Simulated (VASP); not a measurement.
Data:

```yaml
crystal:
  lattice:
    - [3.31994, 0.00000, 0.00000]
    - [-1.65997, 2.87516, 0.00000]
    - [0.00000, 0.00000, 19.66218]
  atoms:
    - { symbol: W, position: [0.66667, 0.33333, 0.50000] }
    - { symbol: Se, position: [0.33333, 0.66667, 0.41454] }
    - { symbol: Se, position: [0.33333, 0.66667, 0.58546] }
```

Method: PBE GGA, VASP's PBE PAW potentials (set 64) (plane waves; VASP). Numerical set-up: 400 eV cut-off, 6×6×1 Γ-centred mesh, Gaussian smearing of 0.050 eV, potentials W_sv Se.

The cell holds a wide vacuum, so values per volume refer to the whole cell.

Problem. What does the run give for the energy per atom (σ→0)?

Solution. 
The energy per atom (σ→0) is -7.207 eV/atom.

Total energies compare only between runs with the same potentials, cut-off and functional.

The cell is a sheet with vacuum, built from a generated structure.
